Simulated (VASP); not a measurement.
# WCl5 (I4/mmm) in VASP: single point with PBE

Aim: the single point of WCl5 with PBE.

Program: VASP 6.6.1. These are calculated values, not measurements. Logs are shortened: lines on timing, memory, paths and dates and some standing lists are left out, and cuts for length are marked.

### 1 The cell of the first run

Symmetry: I4/mmm, No. 139, tetragonal system. The conventional cell has a = 9.294 Å, b = 9.294 Å, c = 4.259 Å, α = 90.00°, β = 90.00°, γ = 90.00°. Within 2.8 Å of W (site symmetry 4/mmm) lie 2 Cl at 2.13 Å. Within 3.6 Å of Cl (site symmetry m2m) lie 5 Cl at 2.70 to 3.48 Å and 2 W at 3.44 Å. Cl (site symmetry 4/mmm) has 2 W at 2.13 Å and 4 Cl at 2.70 Å within 2.8 Å.

The cell was generated, and may not be a known phase.

### 2 Single point, PBE

File INCAR:

```
ALGO = Normal
EDIFF = 1E-6
ENCUT = 500
GGA = PE
GGA_COMPAT = False
ISIF = 2
ISMEAR = 0
LASPH = True
LCHARG = False
LREAL = False
LWAVE = False
NBANDS = 34
NELM = 120
PREC = Accurate
SIGMA = 0.15
```

File KPOINTS:

```
k-points
0
Gamma
  3 3 3
```

File POSCAR:

```
WCl5
1.0
   -4.6471282186      4.6471282186      2.1294413694
    4.6471282186     -4.6471282186      2.1294413694
    4.6471282186      4.6471282186     -2.1294413694
W Cl
1 5
Direct
    0.0000000000      0.0000000000      0.0000000000
    0.5000000000      0.2093101893      0.7093101893
    0.5000000000      0.7906898107      0.2906898107
    0.7906898107      0.5000000000      0.2906898107
    0.2093101893      0.5000000000      0.7093101893
    0.5000000000      0.5000000000      0.0000000000
```

Potentials or basis: VASP PAW PBE potentials, release 64 (W_sv, Cl).

Command:

```sh
> cat potpaw_PBE.64/W_sv/POTCAR potpaw_PBE.64/Cl/POTCAR > POTCAR
> mpirun -np 1 vasp_std > vasp.out
```

OUTCAR:

```text
EDIFF = 1E-6
   ENCUT = 500
   GGA = PE
   ISIF = 2
   ISMEAR = 0
   LASPH = True
   LREAL = False
   NELM = 120
   PREC = Accurate

 ion  position               nearest neighbor table
   1  0.000  0.000  0.000-   6 2.13   6 2.13
   2  0.500  0.209  0.709-
   3  0.500  0.791  0.291-
   4  0.791  0.500  0.291-
   5  0.209  0.500  0.709-
   6  0.500  0.500  0.000-   1 2.13   1 2.13

  LATTYP: Found a body centered tetragonal cell.
 ALAT       =     9.2942564372
 C/A-ratio  =     0.4582273760

  Lattice vectors:

 A1 = (  -4.6471282186,   4.6471282186,   2.1294413694)
 A2 = (   4.6471282186,  -4.6471282186,   2.1294413694)
 A3 = (   4.6471282186,   4.6471282186,  -2.1294413694)

Analysis of symmetry for initial positions (statically):
=====================================================================
 Subroutine PRICEL returns:
 Original cell was already a primitive cell.

 Routine SETGRP: Setting up the symmetry group for a
 body centered tetragonal supercell.

 Subroutine GETGRP returns: Found 16 space group operations
 (whereof 16 operations were pure point group operations)
 out of a pool of 16 trial point group operations.

The static configuration has the point symmetry D_4h.

Analysis of symmetry for dynamics (positions and initial velocities):
=====================================================================
 Subroutine PRICEL returns:
 Original cell was already a primitive cell.

 Routine SETGRP: Setting up the symmetry group for a
 body centered tetragonal supercell.

 Subroutine GETGRP returns: Found 16 space group operations
 (whereof 16 operations were pure point group operations)
 out of a pool of 16 trial point group operations.

The dynamic configuration has the point symmetry D_4h.

 Subroutine INISYM returns: Found 16 space group operations
 (whereof 16 operations are pure point group operations),
 and found     1 'primitive' translations

----------------------------------------------------------------------------------------

                                     Primitive cell

  volume of cell :     183.9480

  direct lattice vectors                    reciprocal lattice vectors
[... 74 lines left out ...]
   ENCUT  =  500.0 eV  36.75 Ry    6.06 a.u.  12.60 12.60 12.60*2*pi/ulx,y,z
   NELM   =    120;   NELMIN=  2; NELMDL= -5     # of ELM steps
   EDIFF  = 0.1E-05   stopping-criterion for ELM
   LREAL  =      F    real-space projection
   EDIFFG = 0.1E-04   stopping-criterion for IOM
   NSW    =      0    number of steps for IOM
   IBRION =     -1    ionic relax: 0-MD 1-quasi-New 2-CG
   NFREE  =      0    steps in history (QN), initial steepest desc. (CG)
   ISIF   =      2    stress and relaxation
   ISYM   =      2    0-nonsym 1-usesym 2-fastsym
   POTIM  = 0.5000    time-step for ionic-motion
   TEBEG  =    0.0;   TEEND  =   0.0 temperature during run
   PSTRESS=    0.0 pullay stress
   NELECT =      49.0000    total number of electrons
   NUPDOWN=      -1.0000    fix difference up-down
   EMIN   =  10.00;   EMAX   =-10.00  energy-range for DOS
   EFERMI =   0.00;   METHOD = LEGACY
   ISMEAR =     0;   SIGMA  =   0.15  broadening in eV -4-tet -1-fermi 0-gaus
   EFERMI_NEDOS =   21; number of points for ismear=-14 and -15
   IALGO  =     38    algorithm
   IMIX   =      4    mixing-type and parameters
     AMIX     =   0.40;   BMIX     =  1.00
     AMIX_MAG =   1.60;   BMIX_MAG =  1.00
  volume/ion in A,a.u.               =      30.66       206.89
  Fermi-wavevector in a.u.,A,eV,Ry     =   1.053356  1.990554 15.096466  1.109559
  Thomas-Fermi vector in A             =   2.188475
   LORBIT       =      0    0 simple, 1 ext, 2 COOP (PROOUT), +10 PAW based schemes
   GGA     = PE    functional components
   LHFCALC =     F    Hartree Fock is set to
   AEXX    =    0.0000 exact exchange contribution
   IVDW    =     0    specifies the selected vdW correction
   LEPSILON=     F    determine dielectric tensor
   LRPA    =     F    only Hartree local field effects (RPA)
 non-spin polarized calculation
 Gauss-broadening in eV      SIGMA  =   0.15
  energy-cutoff  :      500.00
  volume of cell :      183.95
 maximum number of plane-waves:      4678
 NGX is ok and might be reduce to    50
   NGX = 25   NGY = 25   NGZ = 25

 number of electron      48.9999986 magnetization

 Free energy of the ion-electron system (eV)
  ---------------------------------------------------
  ext. energy  EPLUGINS =         0.00000000
  ---------------------------------------------------
  free energy    TOTEN  =       -15.02287070 eV

  energy without entropy =      -14.87042739  energy(sigma->0) =      -14.94664904

 E-fermi :  -0.1403     XC(G=0):  -7.8789

 val. band max:       -0.1495862398   @ k =   0.3333   0.3333   0.0000
 cond. band min:      -0.1299812712   @ k =  -0.3333   0.3333   0.0000
 fundamental gap:      0.0196049686
 Fermi energy:        -0.1403385072

 k-point     1 :       0.0000    0.0000    0.0000
  band No.  band energies     occupation
      1     -75.1376      2.00000
      2     -39.5488      2.00000
      3     -39.2951      2.00000
      4     -39.2951      2.00000
      5     -18.6431      2.00000
      6     -13.4471      2.00000
[... 211 lines left out ...]
     33       8.8008      0.00000
     34       9.5459      0.00000

------------------------ aborting loop because EDIFF is reached ----------------------------------------

  FORCE on cell =-STRESS in cart. coord.  units (eV):
  Direction    XX          YY          ZZ          XY          YZ          ZX
  --------------------------------------------------------------------------------------
  -------------------------------------------------------------------------------------
  Total       -0.2433495     -0.2433495      0.0487440      0.0000000      0.0000000      0.0000000
  in kB       -2.1195617     -2.1195617      0.4245575      0.0000000      0.0000000      0.0000000
  external PRESSURE =      -1.2715219 kB  Pullay stress =       0.0000000 kB

 VOLUME and BASIS-vectors are now :
 -----------------------------------------------------------------------------
  energy-cutoff  :      500.00
  volume of cell :      183.95
      direct lattice vectors                 reciprocal lattice vectors
    -4.647128219  4.647128219  2.129441369     0.000000000  0.107593330  0.234803365
     4.647128219 -4.647128219  2.129441369     0.107593330  0.000000000  0.234803365
     4.647128219  4.647128219 -2.129441369     0.107593330  0.107593330  0.000000000

 POSITION                                       TOTAL-FORCE (eV/Angst)
 -----------------------------------------------------------------------------------
      0.00000      0.00000      0.00000        -0.000000      0.000000      0.000000
      1.94538      4.64713     -0.00000         0.042657      0.000000     -0.000000
      2.70175      0.00000      2.12944        -0.042657      0.000000      0.000000
      0.00000      2.70175      2.12944        -0.000000     -0.042657      0.000000
      4.64713      1.94538     -0.00000        -0.000000      0.042657     -0.000000
      0.00000      0.00000      2.12944        -0.000000      0.000000      0.000000
 -----------------------------------------------------------------------------------
    total drift:                                0.000000      0.000000     -0.000000

  FREE ENERGIE OF THE ION-ELECTRON SYSTEM (eV)
  ---------------------------------------------------
  free  energy   TOTEN  =       -15.0228706969 eV

  energy  without entropy=      -14.8704273882  energy(sigma->0) =      -14.94664904
```

OSZICAR:

```text
N       E                     dE             d eps       ncg     rms          rms(c)
DAV:   1     0.387468526020E+03    0.38747E+03   -0.21168E+04   448   0.124E+03
DAV:   2     0.103021034838E+02   -0.37717E+03   -0.35755E+03   532   0.292E+02
DAV:   3    -0.236178732043E+02   -0.33920E+02   -0.33293E+02   486   0.884E+01
[... 12 lines left out ...]
DAV:  16    -0.150229399566E+02    0.18651E-03   -0.16095E-04   460   0.815E-02    0.962E-02
DAV:  17    -0.150228889141E+02    0.51043E-04   -0.17765E-05   442   0.233E-02    0.472E-02
DAV:  18    -0.150228744374E+02    0.14477E-04   -0.23552E-06   366   0.972E-03    0.228E-02
DAV:  19    -0.150228708596E+02    0.35778E-05   -0.15751E-06   332   0.748E-03    0.479E-03
DAV:  20    -0.150228706969E+02    0.16274E-06   -0.26175E-07   232   0.298E-03
   1 F= -.15022871E+02 E0= -.14946649E+02  d E =-.152443E+00
```

stdout:

```text
POSCAR found type information on POSCAR W Cl
 POSCAR found :  2 types and       6 ions
 scaLAPACK will be used
 LDA part: xc-table for (Slater+PW92), standard interpolation
 POSCAR, INCAR and KPOINTS ok, starting setup
 FFT: planning ... GRIDC
 FFT: planning ... GRID_SOFT
 FFT: planning ... GRID
 WAVECAR not read
 entering main loop
```

It used 73 s of CPU time on 1 thread of Intel Xeon 8481C (shared host).

What came out:

| Quantity | Value |
| --- | --- |
| Free energy | -15.0229 eV |
| Pressure | -0.1 GPa |
| Largest force | 0.043 eV/Å |
| Band gap on the k mesh | zero (an odd number of electrons rules out a gap without spin polarisation) |

Forces on the atoms (eV/Å):
```
W    0.000  0.000  0.000
Cl   0.043  0.000  0.000
Cl  -0.043  0.000  0.000
Cl   0.000 -0.043  0.000
Cl   0.000  0.043  0.000
Cl   0.000  0.000  0.000
```

Stress tensor (GPa, compression positive):
```
-0.21  0.00  0.00
 0.00 -0.21  0.00
 0.00  0.00  0.04
```

Caveat: the k points lie up to 0.54 Å⁻¹ apart, too coarse for converged energies and pressures of a metal; spin-orbit coupling is left out, which moves the levels of the heavy elements; an odd number of electrons without spin polarisation forces a metal; a magnetic or distorted state may lie lower.
